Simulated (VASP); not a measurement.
# Li5Rh3 (R-3m) in VASP: further runs

Li5Rh3 is run at these levels: PBEsol; tasks: single point.

Program: VASP 6.6.1. These are calculated values, not measurements. Logs are shortened: lines on timing, memory, paths and dates and some standing lists are left out, and cuts for length are marked.

## (1) The cell of the first run

Symmetry: R-3m, No. 166, trigonal system. The conventional cell has a = 5.287 Å, b = 5.287 Å, c = 12.897 Å, α = 90.00°, β = 90.00°, γ = 120.00°. Li (site symmetry -3m) has 6 Li at 2.64 Å and 6 Rh at 2.64 Å within 3.5 Å. Li (site symmetry 2/m) has 8 Li at 2.64 Å and 4 Rh at 2.64 Å within 3.5 Å. Within 3.5 Å of Li (site symmetry -3m) lie 6 Rh at 2.64 Å and 6 Li at 2.64 Å. Within 3.5 Å of Rh (site symmetry 2/m) lie 8 Li at 2.64 Å and 4 Rh at 2.64 Å.

## (2) Single point, PBEsol

File INCAR:

```
ALGO = Normal
EDIFF = 1E-6
ENCUT = 750
GGA = PS
GGA_COMPAT = False
ISIF = 2
ISMEAR = -1
LASPH = True
LCHARG = False
LREAL = False
LWAVE = False
NBANDS = 40
NELM = 120
PREC = Accurate
SIGMA = 0.05
```

File KPOINTS:

```
k-points
0
Gamma
  4 4 4
```

File POSCAR:

```
Li5Rh3
1.0
   -0.0102417578      3.7282129722      3.7282129722
    3.7282129722     -0.0102417578      3.7282129722
    3.7282129722      3.7282129722     -0.0102417578
Li Rh
5 3
Direct
    0.0000000000      0.0000000000      0.0000000000
    0.0000000000      0.0000000000      0.5000000000
    0.0000000000      0.5000000000      0.0000000000
    0.5000000000      0.0000000000      0.0000000000
    0.5000000000      0.5000000000      0.5000000000
    0.0000000000      0.5000000000      0.5000000000
    0.5000000000      0.0000000000      0.5000000000
    0.5000000000      0.5000000000      0.0000000000
```

Potentials or basis: VASP PAW PBE potentials, release 64 (Li_sv, Rh_pv).

Started as:

```
cat potpaw_PBE.64/Li_sv/POTCAR potpaw_PBE.64/Rh_pv/POTCAR > POTCAR
mpirun -np 1 vasp_std > vasp.out
```

OUTCAR:

```text
EDIFF = 1E-6
   ENCUT = 750
   GGA = PS
   ISIF = 2
   ISMEAR = -1
   LASPH = True
   LREAL = False
   NELM = 120
   PREC = Accurate

 ion  position               nearest neighbor table
   1  0.000  0.000  0.000-   6 2.64   7 2.64   6 2.64   8 2.64   7 2.64   8 2.64
   2  0.000  0.000  0.500-   6 2.64   7 2.64   6 2.64   7 2.64
   3  0.000  0.500  0.000-   6 2.64   8 2.64   6 2.64   8 2.64
   4  0.500  0.000  0.000-   7 2.64   8 2.64   7 2.64   8 2.64
   5  0.500  0.500  0.500-   6 2.64   7 2.64   8 2.64   8 2.64   7 2.64   6 2.64
   6  0.000  0.500  0.500-   2 2.64   3 2.64   5 2.64   3 2.64   2 2.64   5 2.64   1 2.64   1 2.64
                             7 2.64   8 2.64   7 2.64   8 2.64
   7  0.500  0.000  0.500-   2 2.64   4 2.64   5 2.64   4 2.64   5 2.64   2 2.64   1 2.64   6 2.64
                             8 2.64   1 2.64   8 2.64   6 2.64
   8  0.500  0.500  0.000-   3 2.64   4 2.64   5 2.64   5 2.64   4 2.64   3 2.64   1 2.64   6 2.64
                             7 2.64   1 2.64   7 2.64   6 2.64

  LATTYP: Found a trigonal (rhomboedric) cell.
 ALAT       =     5.2724992959
 COS(alpha) =     0.4972510280

  Lattice vectors:

 A1 = (  -0.0102417578,   3.7282129722,   3.7282129722)
 A2 = (   3.7282129722,  -0.0102417578,   3.7282129722)
 A3 = (   3.7282129722,   3.7282129722,  -0.0102417578)

Analysis of symmetry for initial positions (statically):
=====================================================================
 Subroutine PRICEL returns:
 Original cell was already a primitive cell.

 Routine SETGRP: Setting up the symmetry group for a
 trigonal (rhombohedral) supercell.

 Subroutine GETGRP returns: Found 12 space group operations
 (whereof 12 operations were pure point group operations)
 out of a pool of 12 trial point group operations.

The static configuration has the point symmetry D_3d.

Analysis of symmetry for dynamics (positions and initial velocities):
=====================================================================
 Subroutine PRICEL returns:
 Original cell was already a primitive cell.

 Routine SETGRP: Setting up the symmetry group for a
 trigonal (rhombohedral) supercell.

 Subroutine GETGRP returns: Found 12 space group operations
 (whereof 12 operations were pure point group operations)
 out of a pool of 12 trial point group operations.

The dynamic configuration has the point symmetry D_3d.

 Subroutine INISYM returns: Found 12 space group operations
 (whereof 12 operations are pure point group operations),
 and found     1 'primitive' translations

----------------------------------------------------------------------------------------

                                     Primitive cell

  volume of cell :     104.0682

  direct lattice vectors                    reciprocal lattice vectors
    -0.010241758  3.728212972  3.728212972    -0.133561142  0.133929058  0.133929058
     3.728212972 -0.010241758  3.728212972     0.133929058 -0.133561142  0.133929058
     3.728212972  3.728212972 -0.010241758     0.133929058  0.133929058 -0.133561142

  length of vectors
     5.272499296  5.272499296  5.272499296     0.231759711  0.231759711  0.231759711

  position of ions in fractional coordinates (direct lattice)
     0.000000000  0.000000000  0.000000000
     1.000000000  1.000000000  0.500000000
     1.000000000  0.500000000  1.000000000
     0.500000000  1.000000000  1.000000000
     0.500000000  0.500000000  0.500000000
     1.000000000  0.500000000  0.500000000
     0.500000000  1.000000000  0.500000000
     0.500000000  0.500000000  1.000000000

  ion indices of the primitive-cell ions
   primitive index   ion index
                 1           1
                 2           2
                 3           3
                 4           4
                 5           5
                 6           6
                 7           7
                 8           8

----------------------------------------------------------------------------------------

 KPOINTS: k-points

Automatic generation of k-mesh.
 Grid dimensions read from file:
 generate k-points for:    4    4    4

 Generating k-lattice:

  Cartesian coordinates                     Fractional coordinates (reciprocal lattice)
    -0.033390285  0.033482264  0.033482264     0.250000000 -0.000000000 -0.000000000
     0.033482264 -0.033390285  0.033482264    -0.000000000  0.250000000 -0.000000000
     0.033482264  0.033482264 -0.033390285    -0.000000000 -0.000000000  0.250000000

  Length of vectors
     0.057939928  0.057939928  0.057939928

  Shift w.r.t. Gamma in fractional coordinates (k-lattice)
     0.000000000  0.000000000  0.000000000

 Subroutine IBZKPT returns following result:
 ===========================================

 Found     13 irreducible k-points:

 Following reciprocal coordinates:
            Coordinates               Weight
  0.000000  0.000000  0.000000      1.000000
  0.250000  0.000000 -0.000000      6.000000
  0.500000  0.000000 -0.000000      3.000000
  0.250000  0.250000  0.000000      6.000000
  0.500000  0.250000 -0.000000     12.000000
 -0.250000  0.250000  0.000000      6.000000
  0.500000  0.500000  0.000000      3.000000
  0.250000  0.250000  0.250000      2.000000
  0.500000  0.250000  0.250000      6.000000
 -0.250000  0.250000  0.250000      6.000000
  0.500000  0.500000  0.250000      6.000000
 -0.250000  0.500000  0.250000      6.000000
  0.500000  0.500000  0.500000      1.000000
   k-points           NKPTS =     13   k-points in BZ     NKDIM =     13   number of bands    NBANDS=     40
   number of dos      NEDOS =    301   number of ions     NIONS =      8
   total plane-waves  NPLWV = 110592
   dimension x,y,z NGX =    48 NGY =   48 NGZ =   48
   dimension x,y,z NGXF=    96 NGYF=   96 NGZF=   96
   ions per type =               5   3
   NGX,Y,Z   is equivalent  to a cutoff of  15.13, 15.13, 15.13 a.u.
   NGXF,Y,Z  is equivalent  to a cutoff of  30.27, 30.27, 30.27 a.u.
 SYSTEM =  unknown system
   PREC   = accura    normal or accurate (medium, high low for compatibility)
   ISTART =      0    job   : 0-new  1-cont  2-samecut
   ICHARG =      2    charge: 1-file 2-atom 10-const
   ISPIN  =      1    spin polarized calculation?
   LNONCOLLINEAR =      F non collinear calculations
   LSORBIT =      F    spin-orbit coupling
   LASPH  =      T    aspherical Exc in radial PAW
   ENCUT  =  750.0 eV  55.12 Ry    7.42 a.u.  11.77 11.77 11.77*2*pi/ulx,y,z
   NELM   =    120;   NELMIN=  2; NELMDL= -5     # of ELM steps
   EDIFF  = 0.1E-05   stopping-criterion for ELM
   LREAL  =      F    real-space projection
   EDIFFG = 0.1E-04   stopping-criterion for IOM
   NSW    =      0    number of steps for IOM
   IBRION =     -1    ionic relax: 0-MD 1-quasi-New 2-CG
   NFREE  =      0    steps in history (QN), initial steepest desc. (CG)
   ISIF   =      2    stress and relaxation
   ISYM   =      2    0-nonsym 1-usesym 2-fastsym
   POTIM  = 0.5000    time-step for ionic-motion
   TEBEG  =    0.0;   TEEND  =   0.0 temperature during run
   PSTRESS=    0.0 pullay stress
   NELECT =      60.0000    total number of electrons
   NUPDOWN=      -1.0000    fix difference up-down
   EMIN   =  10.00;   EMAX   =-10.00  energy-range for DOS
   EFERMI =   0.00;   METHOD = LEGACY
   ISMEAR =    -1;   SIGMA  =   0.05  broadening in eV -4-tet -1-fermi 0-gaus
   EFERMI_NEDOS =   21; number of points for ismear=-14 and -15
   IALGO  =     38    algorithm
   IMIX   =      4    mixing-type and parameters
     AMIX     =   0.40;   BMIX     =  1.00
     AMIX_MAG =   1.60;   BMIX_MAG =  1.00
  volume/ion in A,a.u.               =      13.01        87.79
  Fermi-wavevector in a.u.,A,eV,Ry     =   1.362550  2.574847 25.259809  1.856544
  Thomas-Fermi vector in A             =   2.489030
   LORBIT       =      0    0 simple, 1 ext, 2 COOP (PROOUT), +10 PAW based schemes
   GGA     = PS    functional components
   LHFCALC =     F    Hartree Fock is set to
   AEXX    =    0.0000 exact exchange contribution
   IVDW    =     0    specifies the selected vdW correction
   LEPSILON=     F    determine dielectric tensor
   LRPA    =     F    only Hartree local field effects (RPA)
 non-spin polarized calculation
  energy-cutoff  :      750.00
  volume of cell :      104.07
 maximum number of plane-waves:      4909
   NGX = 23   NGY = 23   NGZ = 23

 number of electron      59.9999987 magnetization

 Free energy of the ion-electron system (eV)
  ---------------------------------------------------
  ext. energy  EPLUGINS =         0.00000000
  ---------------------------------------------------
  free energy    TOTEN  =       -34.68513139 eV

  energy without entropy =      -34.60579893  energy(sigma->0) =      -34.64546516

 E-fermi :   5.5475     XC(G=0): -10.6627

 val. band max:        5.5460968043   @ k =   0.2500   0.2500   0.2500
 cond. band min:       5.5573542739   @ k =  -0.2500   0.2500   0.0000
 fundamental gap:      0.0112574696
 Fermi energy:         5.5474774270

 k-point     1 :       0.0000    0.0000    0.0000
  band No.  band energies     occupation
      1     -40.7268      2.00000
      2     -40.3790      2.00000
      3     -40.3790      2.00000
      4     -40.0619      2.00000
      5     -40.0619      2.00000
      6     -40.0236      2.00000
[... 32 lines left out ...]
     39      12.6426      0.00000
     40      12.6426      0.00000

 k-point     2 :       0.2500    0.0000   -0.0000
  band No.  band energies     occupation
      1     -40.6624      2.00000
      2     -40.3791      2.00000
      3     -40.3331      2.00000
      4     -40.1341      2.00000
      5     -40.0936      2.00000
      6     -40.0400      2.00000
[... 32 lines left out ...]
     39      12.6962      0.00000
     40      13.4380      0.00000

 k-point     3 :       0.5000    0.0000   -0.0000
  band No.  band energies     occupation
      1     -40.5754      2.00000
      2     -40.3737      2.00000
      3     -40.2481      2.00000
      4     -40.2345      2.00000
      5     -40.1766      2.00000
      6     -40.0443      2.00000
[... 32 lines left out ...]
     39      12.7250      0.00000
     40      14.1132      0.00000

 k-point     4 :       0.2500    0.2500    0.0000
  band No.  band energies     occupation
      1     -40.6631      2.00000
      2     -40.3799      2.00000
      3     -40.3331      2.00000
      4     -40.1339      2.00000
      5     -40.0943      2.00000
      6     -40.0398      2.00000
[... 32 lines left out ...]
     39      13.2870      0.00000
     40      13.7160      0.00000
[... 299 lines left out ...]
     39      12.8551      0.00000
     40      13.1544      0.00000

 k-point    12 :      -0.2500    0.5000    0.2500
  band No.  band energies     occupation
      1     -40.5638      2.00000
      2     -40.4123      2.00000
      3     -40.2442      2.00000
      4     -40.2354      2.00000
      5     -40.1152      2.00000
      6     -40.0848      2.00000
[... 32 lines left out ...]
     39      12.9287      0.00000
     40      13.7166      0.00000

 k-point    13 :       0.5000    0.5000    0.5000
  band No.  band energies     occupation
      1     -40.7295      2.00000
      2     -40.3820      2.00000
      3     -40.3820      2.00000
      4     -40.0623      2.00000
      5     -40.0623      2.00000
      6     -40.0384      2.00000
[... 32 lines left out ...]
     39      13.1641      0.00000
     40      13.1641      0.00000

------------------------ aborting loop because EDIFF is reached ----------------------------------------

  FORCE on cell =-STRESS in cart. coord.  units (eV):
  Direction    XX          YY          ZZ          XY          YZ          ZX
  --------------------------------------------------------------------------------------
  -------------------------------------------------------------------------------------
  Total       -0.0443565     -0.0443565     -0.0443565      0.0067673      0.0067673      0.0067673
  in kB       -0.6828891     -0.6828891     -0.6828891      0.1041852      0.1041852      0.1041852
  external PRESSURE =      -0.6828891 kB  Pullay stress =       0.0000000 kB

 VOLUME and BASIS-vectors are now :
 -----------------------------------------------------------------------------
  energy-cutoff  :      750.00
  volume of cell :      104.07
      direct lattice vectors                 reciprocal lattice vectors
    -0.010241758  3.728212972  3.728212972    -0.133561142  0.133929058  0.133929058
     3.728212972 -0.010241758  3.728212972     0.133929058 -0.133561142  0.133929058
     3.728212972  3.728212972 -0.010241758     0.133929058  0.133929058 -0.133561142

 POSITION                                       TOTAL-FORCE (eV/Angst)
 -----------------------------------------------------------------------------------
      0.00000      0.00000      0.00000         0.000000      0.000000      0.000000
      1.86411      1.86411     -0.00512         0.000000      0.000000      0.000000
      1.86411     -0.00512      1.86411         0.000000      0.000000      0.000000
     -0.00512      1.86411      1.86411         0.000000      0.000000      0.000000
      3.72309      3.72309      3.72309         0.000000     -0.000000      0.000000
      3.72821      1.85899      1.85899        -0.000000      0.000000     -0.000000
      1.85899      3.72821      1.85899        -0.000000     -0.000000      0.000000
      1.85899      1.85899      3.72821         0.000000     -0.000000     -0.000000
 -----------------------------------------------------------------------------------
    total drift:                               -0.000000     -0.000000     -0.000000

  FREE ENERGIE OF THE ION-ELECTRON SYSTEM (eV)
  ---------------------------------------------------
  free  energy   TOTEN  =       -34.6851313891 eV

  energy  without entropy=      -34.6057989298  energy(sigma->0) =      -34.64546516
```

Run time: 57 s. Hardware: 1 thread of Intel Xeon 6975P-C (Granite Rapids), shared host; peak memory 0.34 GiB.

What came out:

| Property | Result |
| --- | --- |
| Free energy | -34.6851 eV |
| Pressure | -0.1 GPa |
| Band gap on the k mesh | zero (bands 30 and 31 overlap by 0.37 eV) |

Caveat: the k points lie up to 0.36 Å⁻¹ apart; the PAW data sets were made with another functional, which shifts forces and pressure a little.

## (3) Single point, PBEsol

File INCAR:

```
SYSTEM = Li5Rh3
  PREC = Accurate
  ENCUT = 750
  EDIFF = 1E-6
  ISMEAR = -1
  SIGMA = 0.05
  LREAL = .False.
  LASPH = .True.
  NELM = 120
  ALGO = Normal
  ISIF = 2
  LWAVE = .False.
  LCHARG = .False.
  GGA = PS
  NBANDS = 40
  GGA_COMPAT = .False.
```

File KPOINTS:

```
Automatic mesh
0
Gamma
  4 4 4
  0 0 0
```

File POSCAR:

```
Li5Rh3
1.0
    0.0000000000      3.7384547356      3.7384547356
    3.7282129587      0.0102417769      3.7282129587
    3.7384547356      3.7384547356      0.0000000000
Rh Li
3 5
Direct
    0.0000000000      0.0000000000      0.0000000000
    0.0000000000      0.0000000000      0.5000000000
    0.5000000000      0.0000000000      0.0000000000
    0.0000000000      0.5000000000      0.0000000000
    0.0000000000      0.5000000000      0.5000000000
    0.5000000000      0.0000000000      0.5000000000
    0.5000000000      0.5000000000      0.0000000000
    0.5000000000      0.5000000000      0.5000000000
```

Potentials or basis: VASP PAW PBE potentials, release 64 (Rh_pv, Li_sv).

Started as:

```
cat potpaw_PBE.64/Rh_pv/POTCAR potpaw_PBE.64/Li_sv/POTCAR > POTCAR
mpirun -np 1 vasp_std > vasp.out
```

Run time: 77 s. Hardware: 1 thread of Intel Xeon 6975P-C (Granite Rapids), shared host; peak memory 0.34 GiB.

Results (log left out):

```
Free energy            : -34.6851 eV
Pressure               : -0.1 GPa
Band gap on the k mesh : zero (bands 30 and 31 overlap by 0.37 eV)
```

Levels at points of the mesh, in eV from the Fermi level:
```
           k point  band 26  band 27  band 28  band 29  band 30  band 31  band 32  band 33  band 34  band 35
(0.00, 0.00, 0.00)    -0.32    -0.29     0.02     0.02     0.28     0.38     0.38     0.55     1.67     2.76
(0.50, 0.00, 0.00)    -1.92    -1.76    -1.40    -0.85    -0.33    -0.05     2.12     2.16     2.17     2.51
(0.00, 0.50, 0.00)    -0.38    -0.37    -0.37    -0.02    -0.02     1.62     1.62     1.67     2.17     2.46
(0.50, 0.50, 0.00)    -1.93    -1.79    -1.77    -1.21    -0.34    -0.09     0.81     1.30     1.71     2.94
```

Caveat: the k points lie up to 0.37 Å⁻¹ apart; the PAW data sets were made with another functional, which shifts forces and pressure a little.
